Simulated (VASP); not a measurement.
# A VASP study of Aluminum (PBEsol): structure first, properties next, part 4 of 5

How well does PBEsol reproduce what experiment finds for Aluminum? The cell is relaxed first, and properties follow on it. The start is a cell from a database of measured crystal structures.

VASP 6.6.1; PBEsol; plane waves and PAW (Al).

Still holding for the runs below: This run has no spin polarisation. Its electron count is odd, so without a moment it is a metal by construction. The k-mesh is coarse for a metal.

So far. Step 10 (Volume scan with PBEsol, volume scale 0.96): The run ends at a pressure of 3.55 GPa.

## 11. Volume scan with PBEsol, volume scale 0.98

INCAR reads:

```
SYSTEM = Al
PREC = Accurate
ENCUT = 400
EDIFF = 1E-06
NELM = 100
ISMEAR = 1
SIGMA = 0.2
LREAL = .FALSE.
ALGO = Normal
GGA = PS
NBANDS = 7
LORBIT = 11
LWAVE = .FALSE.
LCHARG = .FALSE.
KPAR = 2
ISIF = 2
```

POSCAR reads:

```
Al
1.0
    0.0000000000      1.9922209695      1.9922209695
    1.9922209695      0.0000000000      1.9922209695
    1.9922209695      1.9922209695      0.0000000000
Al
1
Direct
    0.0000000000      0.0000000000      0.0000000000
```

KPOINTS reads:

```
Automatic mesh
0
Gamma
10 10 10
0 0 0
```

PAW data sets: Al (PBE family, release 64).

Run with:

```
$ mpirun -np 2 vasp_std
```

The log of the run:

```text
[... set-up lines as in an earlier step ...]
 entering main loop
       N       E                     dE             d eps       ncg     rms          rms(c)
DAV:   1    -0.281467896276E+01   -0.28147E+01   -0.72290E+02   714   0.176E+02
DAV:   2    -0.409417208242E+01   -0.12795E+01   -0.12732E+01   931   0.186E+01
DAV:   3    -0.410142760005E+01   -0.72555E-02   -0.72535E-02   903   0.143E+00
DAV:   4    -0.410145068780E+01   -0.23088E-04   -0.23088E-04  1001   0.682E-02
DAV:   5    -0.410145076647E+01   -0.78662E-07   -0.78642E-07   875   0.226E-03    0.148E+00
DAV:   6    -0.408348834173E+01    0.17962E-01   -0.21211E-03   868   0.216E-01    0.838E-01
DAV:   7    -0.407141256123E+01    0.12076E-01   -0.57623E-03   826   0.343E-01    0.179E-01
DAV:   8    -0.407139537273E+01    0.17188E-04   -0.22322E-05   994   0.357E-02    0.163E-02
DAV:   9    -0.407139460333E+01    0.76940E-06   -0.39324E-07   896   0.320E-03
   1 F= -.40713946E+01 E0= -.40706924E+01  d E =-.210664E-02
```

It took 2.4 s on 2 MPI ranks of Intel Xeon Platinum 8259CL at 2.50GHz (Skylake/Cascade Lake), shared host; peak memory 0.2 GiB; 2.6 s of CPU time.

Parts of OUTCAR (step 11):

```text
  Total        0.1667392      0.1667392      0.1667392      0.0000000      0.0000000     -0.0000000
  in kB       16.8929563     16.8929563     16.8929563      0.0000000      0.0000000     -0.0000000
  external PRESSURE =      16.8929563 kB  Pullay stress =       0.0000000 kB

 POSITION                                       TOTAL-FORCE (eV/Angst)
 -----------------------------------------------------------------------------------
      0.00000      0.00000      0.00000         0.000000     -0.000000     -0.000000
 -----------------------------------------------------------------------------------
    total drift:                               -0.000000      0.000000      0.000000

  FREE ENERGIE OF THE ION-ELECTRON SYSTEM (eV)
  ---------------------------------------------------
  free  energy   TOTEN  =        -4.0713946033 eV

  energy  without entropy=       -4.0692879654  energy(sigma->0) =       -4.07069239

[... 1 part as in an earlier step ...]

[... 2 further parts left out ...]
[key lines of the parts left out:]
E-fermi :   8.5195
```

The pressure falls from 3.55 to 1.69 GPa.

The run ends at a pressure of 1.69 GPa.

## 12. Volume scan with PBEsol, volume scale 1

INCAR is that of step 11.

POSCAR reads:

```
Al
1.0
    0.0000000000      2.0056823303      2.0056823303
    2.0056823303      0.0000000000      2.0056823303
    2.0056823303      2.0056823303      0.0000000000
Al
1
Direct
    0.0000000000      0.0000000000      0.0000000000
```

KPOINTS is that of step 11.

Run with:

```
$ mpirun -np 2 vasp_std
```

The log of the run:

```text
[... set-up lines as in an earlier step ...]
 entering main loop
       N       E                     dE             d eps       ncg     rms          rms(c)
[... 9 cycles as in an earlier step ...]
   1 F= -.40731935E+01 E0= -.40722155E+01  d E =-.293390E-02
```

The job ended after 2.8 s (2 MPI ranks; peak memory 0.21 GiB).

Parts of OUTCAR (step 12):

```text
[... 6 parts as in an earlier step ...]

[... 1 further part left out ...]
[key lines of the parts left out:]
E-fermi :   8.3090
```

The pressure falls from 1.69 to 0.05 GPa.

The run ends at a pressure of 0.05 GPa.

## 13. Volume scan with PBEsol, volume scale 1.02

INCAR is that of step 12.

POSCAR reads:

```
Al
1.0
    0.0000000000      2.0189653818      2.0189653818
    2.0189653818      0.0000000000      2.0189653818
    2.0189653818      2.0189653818      0.0000000000
Al
1
Direct
    0.0000000000      0.0000000000      0.0000000000
```

KPOINTS is that of step 12.

Run with:

```
$ mpirun -np 2 vasp_std
```

The log of the run:

```text
[... set-up lines as in an earlier step ...]
 entering main loop
       N       E                     dE             d eps       ncg     rms          rms(c)
DAV:   1    -0.270620202914E+01   -0.27062E+01   -0.70702E+02   700   0.174E+02
DAV:   2    -0.409325449753E+01   -0.13871E+01   -0.10708E+01   903   0.186E+01
DAV:   3    -0.410089650346E+01   -0.76420E-02   -0.76391E-02   938   0.157E+00
DAV:   4    -0.410090536097E+01   -0.88575E-05   -0.88573E-05  1015   0.400E-02
DAV:   5    -0.410090536156E+01   -0.58125E-09   -0.18322E-08   910   0.628E-04    0.140E+00
DAV:   6    -0.408353495702E+01    0.17370E-01   -0.23269E-03   896   0.225E-01    0.794E-01
DAV:   7    -0.407188585486E+01    0.11649E-01   -0.62631E-03   798   0.357E-01    0.166E-01
DAV:   8    -0.407186991113E+01    0.15944E-04   -0.24229E-05  1036   0.376E-02    0.630E-03
DAV:   9    -0.407186918188E+01    0.72925E-06   -0.39471E-07   847   0.303E-03
   1 F= -.40718692E+01 E0= -.40706958E+01  d E =-.352001E-02
```

Elapsed: 3.2 s, on 2 MPI ranks; peak memory 0.21 GiB; 3.3 s of CPU time.

From OUTCAR (step 13):

```text
  Total       -0.1430524     -0.1430524     -0.1430524     -0.0000000     -0.0000000      0.0000000
  in kB      -13.9248055    -13.9248055    -13.9248055     -0.0000000     -0.0000000      0.0000000
  external PRESSURE =     -13.9248055 kB  Pullay stress =       0.0000000 kB

  FREE ENERGIE OF THE ION-ELECTRON SYSTEM (eV)
  ---------------------------------------------------
  free  energy   TOTEN  =        -4.0718691819 eV

  energy  without entropy=       -4.0683491727  energy(sigma->0) =       -4.07069585

[... 2 parts as in an earlier step ...]

[... 2 further parts left out ...]
[key lines of the parts left out:]
E-fermi :   8.1048
```

The pressure falls from 0.05 to -1.39 GPa, so it vanishes between these two volumes.

## 14. Volume scan with PBEsol, volume scale 1.04

INCAR is that of step 13.

POSCAR reads:

```
Al
1.0
    0.0000000000      2.0320759140      2.0320759140
    2.0320759140      0.0000000000      2.0320759140
    2.0320759140      2.0320759140      0.0000000000
Al
1
Direct
    0.0000000000      0.0000000000      0.0000000000
```

KPOINTS is that of step 13.

Run with:

```
$ mpirun -np 2 vasp_std
```

The log of the run:

```text
[... set-up lines as in an earlier step ...]
 entering main loop
       N       E                     dE             d eps       ncg     rms          rms(c)
DAV:   1    -0.297575737266E+01   -0.29758E+01   -0.72694E+02   679   0.175E+02
DAV:   2    -0.408831707928E+01   -0.11126E+01   -0.96611E+00   896   0.180E+01
DAV:   3    -0.409636255805E+01   -0.80455E-02   -0.80436E-02   959   0.171E+00
DAV:   4    -0.409638171798E+01   -0.19160E-04   -0.19160E-04   987   0.675E-02
DAV:   5    -0.409638171990E+01   -0.19159E-08   -0.16369E-08   924   0.764E-04    0.136E+00
DAV:   6    -0.407927140910E+01    0.17110E-01   -0.24281E-03   826   0.229E-01    0.775E-01
DAV:   7    -0.406781400107E+01    0.11457E-01   -0.65183E-03   805   0.363E-01    0.161E-01
DAV:   8    -0.406779859922E+01    0.15402E-04   -0.24684E-05  1001   0.382E-02    0.572E-03
DAV:   9    -0.406779783801E+01    0.76121E-06   -0.41505E-07   868   0.305E-03
   1 F= -.40677978E+01 E0= -.40665328E+01  d E =-.379524E-02
```

Run time: 3.2 s. Hardware: 2 MPI ranks; peak memory 0.22 GiB; 3.4 s of CPU time.

Parts of OUTCAR (step 14):

```text
  Total       -0.2803692     -0.2803692     -0.2803692     -0.0000000      0.0000000     -0.0000000
  in kB      -26.7664726    -26.7664726    -26.7664726     -0.0000000      0.0000000     -0.0000000
  external PRESSURE =     -26.7664726 kB  Pullay stress =       0.0000000 kB

  FREE ENERGIE OF THE ION-ELECTRON SYSTEM (eV)
  ---------------------------------------------------
  free  energy   TOTEN  =        -4.0677978380 eV

  energy  without entropy=       -4.0640026000  energy(sigma->0) =       -4.06653276

[... 2 parts as in an earlier step ...]

[... 2 further parts left out ...]
[key lines of the parts left out:]
E-fermi :   7.9068
```

The pressure falls from -1.39 to -2.68 GPa.

The run ends at a pressure of -2.68 GPa.

## 15. Volume scan with PBEsol, volume scale 1.06

A prediction first. A parabola through the 6 pressures of evenly scaled cells so far, P = 0.05 -77.5 t +212 t² GPa with t = ln(V/V₁) and V₁ the volume at scale 1, gives -3.75 GPa at t = +0.0583.

INCAR is that of step 14.

POSCAR reads:

```
Al
1.0
    0.0000000000      2.0450194217      2.0450194217
    2.0450194217      0.0000000000      2.0450194217
    2.0450194217      2.0450194217      0.0000000000
Al
1
Direct
    0.0000000000      0.0000000000      0.0000000000
```

KPOINTS is that of step 14.

Run with:

```
$ mpirun -np 2 vasp_std
```

The log of the run:

```text
[... set-up lines as in an earlier step ...]
 entering main loop
       N       E                     dE             d eps       ncg     rms          rms(c)
DAV:   1    -0.306607223146E+01   -0.30661E+01   -0.72505E+02   749   0.176E+02
DAV:   2    -0.408250716157E+01   -0.10164E+01   -0.95033E+00   889   0.174E+01
DAV:   3    -0.408948462069E+01   -0.69775E-02   -0.68919E-02   959   0.144E+00
DAV:   4    -0.408949206740E+01   -0.74467E-05   -0.74467E-05   945   0.384E-02
DAV:   5    -0.408949206919E+01   -0.17905E-08   -0.16135E-08   945   0.636E-04    0.133E+00
DAV:   6    -0.407261499479E+01    0.16877E-01   -0.25298E-03   777   0.234E-01    0.755E-01
DAV:   7    -0.406133261962E+01    0.11282E-01   -0.67757E-03   805   0.368E-01    0.156E-01
DAV:   8    -0.406131738063E+01    0.15239E-04   -0.24453E-05   966   0.377E-02    0.440E-03
DAV:   9    -0.406131665108E+01    0.72955E-06   -0.44388E-07   896   0.314E-03
   1 F= -.40613167E+01 E0= -.40600723E+01  d E =-.373301E-02
```

Elapsed: 3 s, on 2 MPI ranks; peak memory 0.21 GiB.

Parts of OUTCAR (step 15):

```text
  Total       -0.4080261     -0.4080261     -0.4080261      0.0000000     -0.0000000     -0.0000000
  in kB      -38.2187244    -38.2187244    -38.2187244      0.0000000     -0.0000000     -0.0000000
  external PRESSURE =     -38.2187244 kB  Pullay stress =       0.0000000 kB

  FREE ENERGIE OF THE ION-ELECTRON SYSTEM (eV)
  ---------------------------------------------------
  free  energy   TOTEN  =        -4.0613166511 eV

  energy  without entropy=       -4.0575836378  energy(sigma->0) =       -4.06007231

[... 2 parts as in an earlier step ...]

[... 2 further parts left out ...]
[key lines of the parts left out:]
E-fermi :   7.7150
```

The pressure falls from -2.68 to -3.82 GPa. The parabola predicted -3.75 GPa, +0.07 GPa off.

## 16. Side by side

Times are for 2 MPI ranks of Intel Xeon Platinum 8259CL at 2.50GHz (Skylake/Cascade Lake), shared host. The series side by side:

| no. | volume scale | energy above the lowest point (meV/atom) | pressure (GPa) | time | memory (GiB) |
| --- | --- | --- | --- | --- | --- |
| 1 | 0.94 | 15.42 | 5.658 | 2.4 s | 0.2 |
| 2 | 0.96 | 6.47 | 3.548 | 2.4 s | 0.2 |
| 3 | 0.98 | 1.52 | 1.689 | 2.4 s | 0.2 |
| 4 | 1 | 0 | 0.05381 | 2.8 s | 0.21 |
| 5 | 1.02 | 1.52 | -1.392 | 3.2 s | 0.21 |
| 6 | 1.04 | 5.68 | -2.677 | 3.2 s | 0.22 |
| 7 | 1.06 | 12.14 | -3.822 | 3 s | 0.21 |

## 17. Fit for PBEsol

This step: Birch-Murnaghan fit, PBEsol; plane waves and PAW (VASP 6.6.1).

Derived from the runs above.

Numbers from this step:

- pressure derivative of the bulk modulus: 5.761
- r.m.s. error of the fit: 5.54e-6 eV/atom
- minimum inside the sampled range: yes
- bulk modulus: 75.20 GPa
- equilibrium volume of the fit: 16.13 Å³/atom

Energy above the fitted minimum against volume:

| volume (Å³/atom) | energy above the fitted minimum (eV/atom) |
| --- | --- |
| 15.169 | 0.0154 |
| 15.491 | 0.00647 |
| 15.814 | 0.00152 |
| 16.137 | -3.4e-6 |
| 16.459 | 0.00152 |
| 16.782 | 0.00568 |
| 17.105 | 0.0121 |

The fitted volume lies -0.05 % from the relaxed one.

(Continued in part 5 of 5.)

[Lines on the potential files, build, host, timing and source positions are cut from VASP's logs without a mark.]

[Logs are printed without paths, hosts, clocks, repeated set-up lines and the standing remarks that a program may print on its own settings, such as how far it seeks lower states.]

[Hosts, paths, dates, database ids (printed as entryN), source tags and the programs' standing remarks are cut or masked in the printed files.]

[A measured line is paired with the nearest computed mode of its activity, which favours agreement.]

[In band tables of VASP the shares of atoms and orbitals are scaled to a sum of 1 inside the atoms' spheres.]
